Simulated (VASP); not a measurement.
Calculation: PBE GGA, VASP's PBE PAW potentials (set 64) (plane waves; VASP).

VASP input:

### INCAR
```
SYSTEM = PbI2
PREC = Accurate; ENCUT = 480; LREAL = .False.
LASPH = .True.
EDIFF = 1E-7; NELM = 100; ALGO = Normal
LMAXMIX = 4
ISMEAR = 0; SIGMA = 0.05
GGA = PE
IBRION = 2; NSW = 40; ISIF = 3
EDIFFG = -0.01; PSTRESS = 100
LWAVE = .False.; LCHARG = .False.
```

### KPOINTS
```
Automatic mesh
0
G
 6 6 4
```

POSCAR:
```
PbI2
1
    2.3392206348    -4.0516491602     0.0000000000
    2.3392206348     4.0516491602     0.0000000000
    0.0000000000     0.0000000000     7.6708364372
Pb I
1 2
Direct
  0.0000000000   0.0000000000   0.0000000000
  0.3333330000   0.6666670000   0.2424428364
  0.6666670000   0.3333330000   0.7575571636
```

POTCAR, in this order: Pb_d I (PBE.64 set). Program: vasp_std.

Output

OUTCAR:
```
 ion  position               nearest neighbor table
   1  0.000  0.000  0.000-   2 3.28   3 3.28   3 3.28   2 3.28   3 3.28   2 3.28
   2  0.333  0.667  0.242-   1 3.28   1 3.28   1 3.28
   3  0.667  0.333  0.758-   1 3.28   1 3.28   1 3.28
  LATTYP: Found a hexagonal cell.
 ALAT       =     4.6784414174
 C/A-ratio  =     1.6396136561
 Subroutine PRICEL returns:
 Original cell was already a primitive cell.
 Subroutine GETGRP returns: Found 12 space group operations
The static configuration has the point symmetry D_3d.
The dynamic configuration has the point symmetry D_3d.
 Subroutine INISYM returns: Found 12 space group operations
 Subroutine IBZKPT returns following result:
 Found     24 irreducible k-points:

 Following reciprocal coordinates:
            Coordinates               Weight
  0.000000  0.000000  0.000000      1.000000
  0.166667 -0.000000  0.000000      6.000000
  0.333333 -0.000000  0.000000      6.000000
  0.500000 -0.000000  0.000000      3.000000
  0.166667  0.166667  0.000000      6.000000
  0.333333  0.166667  0.000000     12.000000
  0.333333  0.333333  0.000000      2.000000
  0.000000  0.000000  0.250000      2.000000
  0.166667 -0.000000  0.250000      6.000000
 -0.000000  0.166667  0.250000      6.000000
  0.333333 -0.000000  0.250000      6.000000
 -0.000000  0.333333  0.250000      6.000000
  0.500000 -0.000000  0.250000      6.000000
  0.166667  0.166667  0.250000     12.000000
  0.333333  0.166667  0.250000     12.000000
 -0.166667  0.500000  0.250000     12.000000
  0.333333  0.333333  0.250000      4.000000
  0.000000  0.000000  0.500000      1.000000
  0.166667 -0.000000  0.500000      6.000000
  0.333333 -0.000000  0.500000      6.000000
  0.500000 -0.000000  0.500000      3.000000
  0.166667  0.166667  0.500000      6.000000
...
```

### OSZICAR
```
...
DAV:   3    -0.754541000897E+01    0.17949E+00   -0.48851E-01  1106   0.101E+01    0.130E+00
DAV:   4    -0.753139304849E+01    0.14017E-01   -0.44721E-02  1294   0.264E+00    0.104E+00
DAV:   5    -0.753052893946E+01    0.86411E-03   -0.53250E-03   934   0.660E-01    0.200E-01
DAV:   6    -0.753049025196E+01    0.38687E-04   -0.67872E-04   914   0.381E-01    0.117E-01
DAV:   7    -0.753049672749E+01   -0.64755E-05   -0.48605E-05  1090   0.553E-02    0.501E-02
DAV:   8    -0.753049972210E+01   -0.29946E-05   -0.10213E-05   990   0.519E-02    0.990E-03
DAV:   9    -0.753050075178E+01   -0.10297E-05   -0.10608E-06   894   0.941E-03    0.157E-03
DAV:  10    -0.753050092160E+01   -0.16982E-06   -0.15415E-07   532   0.448E-03    0.138E-03
DAV:  11    -0.753050080352E+01    0.11807E-06   -0.43920E-08   444   0.286E-03    0.398E-04
DAV:  12    -0.753050078419E+01    0.19337E-07   -0.25180E-08   438   0.225E-03
  10 F= -.16206796E+01 E0= -.16206796E+01  d E =-.797713E+00
       N       E                     dE             d eps       ncg     rms          rms(c)
DAV:   1    -0.111103593084E+02   -0.35799E+01   -0.12028E+02  1086   0.181E+02    0.954E+00
DAV:   2    -0.874708602810E+01    0.23633E+01   -0.60157E+00  1092   0.345E+01    0.432E+00
DAV:   3    -0.814028652350E+01    0.60680E+00   -0.19080E+00  1110   0.182E+01    0.101E+00
DAV:   4    -0.812747775698E+01    0.12809E-01   -0.63234E-02  1134   0.256E+00    0.117E+00
DAV:   5    -0.812324629604E+01    0.42315E-02   -0.82065E-03  1148   0.715E-01    0.509E-01
DAV:   6    -0.812311815129E+01    0.12814E-03   -0.14244E-03   958   0.322E-01    0.122E-01
DAV:   7    -0.812314323396E+01   -0.25083E-04   -0.16098E-04   908   0.917E-02    0.155E-02
DAV:   8    -0.812314646135E+01   -0.32274E-05   -0.91237E-06   966   0.237E-02    0.861E-03
DAV:   9    -0.812314702879E+01   -0.56744E-06   -0.13900E-06  1064   0.938E-03    0.102E-02
DAV:  10    -0.812314785182E+01   -0.82303E-06   -0.10601E-06   868   0.106E-02    0.281E-03
DAV:  11    -0.812314775731E+01    0.94515E-07   -0.18165E-08   508   0.153E-03
  11 F= -.14308244E+01 E0= -.14308244E+01  d E =0.189855E+00
       N       E                     dE             d eps       ncg     rms          rms(c)
DAV:   1    -0.939070995933E+01   -0.12676E+01   -0.53521E+01  1080   0.926E+01    0.779E+00
DAV:   2    -0.806567533901E+01    0.13250E+01   -0.31979E+00  1108   0.298E+01    0.278E+00
DAV:   3    -0.782682232348E+01    0.23885E+00   -0.80330E-01  1106   0.121E+01    0.993E-01
DAV:   4    -0.782042812071E+01    0.63942E-02   -0.29194E-02  1158   0.168E+00    0.737E-01
DAV:   5    -0.781942156196E+01    0.10066E-02   -0.72994E-03  1160   0.976E-01    0.296E-01
DAV:   6    -0.781951343626E+01   -0.91874E-04   -0.69085E-04  1060   0.224E-01    0.530E-02
DAV:   7    -0.781951309046E+01    0.34580E-06   -0.29668E-05   916   0.463E-02    0.161E-02
DAV:   8    -0.781951182904E+01    0.12614E-05   -0.39016E-06   964   0.196E-02    0.744E-03
DAV:   9    -0.781951179754E+01    0.31500E-07   -0.68558E-07   898   0.800E-03
  12 F= -.16747045E+01 E0= -.16747045E+01  d E =-.540249E-01
       N       E                     dE             d eps       ncg     rms          rms(c)
DAV:   1    -0.780963224620E+01    0.98796E-02   -0.22369E-02  1088   0.216E+00    0.145E-01
DAV:   2    -0.780911822463E+01    0.51402E-03   -0.11509E-03  1110   0.523E-01    0.577E-02
DAV:   3    -0.780901157504E+01    0.10665E-03   -0.35683E-04  1108   0.264E-01    0.162E-02
DAV:   4    -0.780901149574E+01    0.79301E-07   -0.10172E-05  1112   0.293E-02    0.161E-02
DAV:   5    -0.780901267576E+01   -0.11800E-05   -0.23005E-06  1116   0.158E-02    0.650E-03
DAV:   6    -0.780901326427E+01   -0.58850E-06   -0.32542E-07   880   0.495E-03    0.118E-03
DAV:   7    -0.780901316393E+01    0.10034E-06   -0.22039E-08   446   0.130E-03    0.214E-04
DAV:   8    -0.780901312009E+01    0.43839E-07   -0.39882E-09   432   0.776E-04
  13 F= -.16748260E+01 E0= -.16748260E+01  d E =-.541464E-01
       N       E                     dE             d eps       ncg     rms          rms(c)
DAV:   1    -0.778803069155E+01    0.20982E-01   -0.89035E-01   890   0.968E+00    0.670E-01
DAV:   2    -0.777656643687E+01    0.11464E-01   -0.41858E-02  1030   0.235E+00    0.342E-01
DAV:   3    -0.777292962947E+01    0.36368E-02   -0.93782E-03  1090   0.134E+00    0.143E-01
DAV:   4    -0.777276474237E+01    0.16489E-03   -0.48439E-04  1302   0.231E-01    0.108E-01
DAV:   5    -0.777271456024E+01    0.50182E-04   -0.10543E-04   896   0.172E-01    0.235E-02
DAV:   6    -0.777271774152E+01   -0.31813E-05   -0.23938E-05  1080   0.413E-02    0.834E-03
DAV:   7    -0.777271778569E+01   -0.44168E-07   -0.72602E-07  1080   0.840E-03
  14 F= -.16796710E+01 E0= -.16796710E+01  d E =-.484503E-02
       N       E                     dE             d eps       ncg     rms          rms(c)
DAV:   1    -0.774901786864E+01    0.23700E-01   -0.83769E-01   894   0.941E+00    0.650E-01
DAV:   2    -0.773816392870E+01    0.10854E-01   -0.39491E-02  1038   0.229E+00    0.331E-01
DAV:   3    -0.773472707817E+01    0.34369E-02   -0.88837E-03  1090   0.130E+00    0.139E-01
DAV:   4    -0.773457374861E+01    0.15333E-03   -0.45098E-04  1290   0.221E-01    0.106E-01
DAV:   5    -0.773452626981E+01    0.47479E-04   -0.99407E-05   900   0.167E-01    0.229E-02
DAV:   6    -0.773452925170E+01   -0.29819E-05   -0.22431E-05  1048   0.398E-02    0.818E-03
DAV:   7    -0.773452927312E+01   -0.21424E-07   -0.69122E-07  1092   0.826E-03
  15 F= -.16813829E+01 E0= -.16813829E+01  d E =-.655687E-02
       N       E                     dE             d eps       ncg     rms          rms(c)
DAV:   1    -0.773577314117E+01   -0.12439E-02   -0.21091E-01   866   0.337E+00    0.294E-01
DAV:   2    -0.773444693214E+01    0.13262E-02   -0.90273E-03  1132   0.100E+00    0.186E-01
DAV:   3    -0.773362124871E+01    0.82568E-03   -0.85895E-04  1004   0.348E-01    0.847E-02
DAV:   4    -0.773346179750E+01    0.15945E-03   -0.30468E-04  1192   0.236E-01    0.206E-02
DAV:   5    -0.773346394012E+01   -0.21426E-05   -0.34940E-05  1290   0.508E-02    0.114E-02
DAV:   6    -0.773346428952E+01   -0.34941E-06   -0.75751E-07   900   0.740E-03    0.438E-03
DAV:   7    -0.773346447132E+01   -0.18180E-06   -0.20180E-07   698   0.362E-03    0.822E-04
DAV:   8    -0.773346448491E+01   -0.13592E-07   -0.27349E-08   440   0.187E-03
  16 F= -.16823499E+01 E0= -.16823499E+01  d E =-.967019E-03
       N       E                     dE             d eps       ncg     rms          rms(c)
DAV:   1    -0.773370809631E+01   -0.24362E-03   -0.17014E-01   866   0.303E+00    0.264E-01
DAV:   2    -0.773262183777E+01    0.10863E-02   -0.73227E-03  1124   0.918E-01    0.167E-01
DAV:   3    -0.773195786172E+01    0.66398E-03   -0.70059E-04  1008   0.314E-01    0.763E-02
DAV:   4    -0.773182793620E+01    0.12993E-03   -0.24694E-04  1190   0.213E-01    0.187E-02
DAV:   5    -0.773182963337E+01   -0.16972E-05   -0.28517E-05  1282   0.459E-02    0.103E-02
DAV:   6    -0.773182991580E+01   -0.28244E-06   -0.62112E-07   904   0.667E-03    0.396E-03
DAV:   7    -0.773183006348E+01   -0.14768E-06   -0.16469E-07   686   0.332E-03    0.749E-04
DAV:   8    -0.773183007253E+01   -0.90531E-08   -0.22527E-08   438   0.173E-03
  17 F= -.16826898E+01 E0= -.16826898E+01  d E =-.130696E-02
       N       E                     dE             d eps       ncg     rms          rms(c)
DAV:   1    -0.773153962017E+01    0.29044E-03   -0.50351E-03   866   0.523E-01    0.455E-02
DAV:   2    -0.773150684678E+01    0.32773E-04   -0.21775E-04  1124   0.170E-01    0.286E-02
DAV:   3    -0.773148739811E+01    0.19449E-04   -0.21245E-05  1106   0.580E-02    0.132E-02
DAV:   4    -0.773148383787E+01    0.35602E-05   -0.72421E-06  1190   0.371E-02    0.323E-03
DAV:   5    -0.773148392471E+01   -0.86838E-07   -0.82125E-07  1112   0.793E-03
  18 F= -.16826974E+01 E0= -.16826974E+01  d E =-.131459E-02
```

### OUTCAR
```
------------------------ aborting loop because EDIFF is reached ----------------------------------------
  FORCE on cell =-STRESS in cart. coord.  units (eV):
  Direction    XX          YY          ZZ          XY          YZ          ZX
  --------------------------------------------------------------------------------------
  Total        6.0600883      6.0600917      6.0703898      0.0000000     -0.0000000     -0.0000000
  in kB      100.1868445    100.1869000    100.3571506      0.0000000     -0.0000000     -0.0000000
  external PRESSURE =       0.2436317 kB  Pullay stress =     100.0000000 kB
  volume of cell :       96.91
      direct lattice vectors                 reciprocal lattice vectors
     2.049777682 -3.550320072 -0.000000000     0.243928893 -0.140832373 -0.000000000
     2.049777682  3.550320072  0.000000000     0.243928893  0.140832373  0.000000000
     0.000000000 -0.000000000  6.658471931    -0.000000000 -0.000000000  0.150184608
  FREE ENERGIE OF THE ION-ELECTRON SYSTEM (eV)
  ---------------------------------------------------
  free  energy   TOTEN  =        -7.7314839247 eV

  energy  without entropy=       -7.7314839247  energy(sigma->0) =       -7.73148392
  enthalpy is  TOTEN    =        -1.6826974426 eV   P V=        6.0487864821

 reached required accuracy - stopping structural energy minimisation
```
(Selected blocks of OUTCAR.)

### CONTCAR
```
PbI2
   1.00000000000000
     2.0497776817779352   -3.5503200718293191   -0.0000000000000000
     2.0497776817779352    3.5503200718293191    0.0000000000000000
     0.0000000000000000   -0.0000000000000001    6.6584719310149936
  Pb              I
     1     2
Direct
     0.0000000000000000    0.0000000000000000    0.0000000000000000
     0.3333330000000032    0.6666669999999968    0.3008345502458538
     0.6666669999999968    0.3333330000000032    0.6991654497541461
```

Energy and stress use the plane-wave basis of the starting cell. Without a dispersion term in the relaxation, distances and binding between the weakly bound layers, chains or molecules are unreliable, and so is what depends on them.

The compound is PbI2 in the 1T layered structure. This run relaxes it under an external pressure of 10 GPa. Symmetry was kept, so distortions that lower it aren't found.
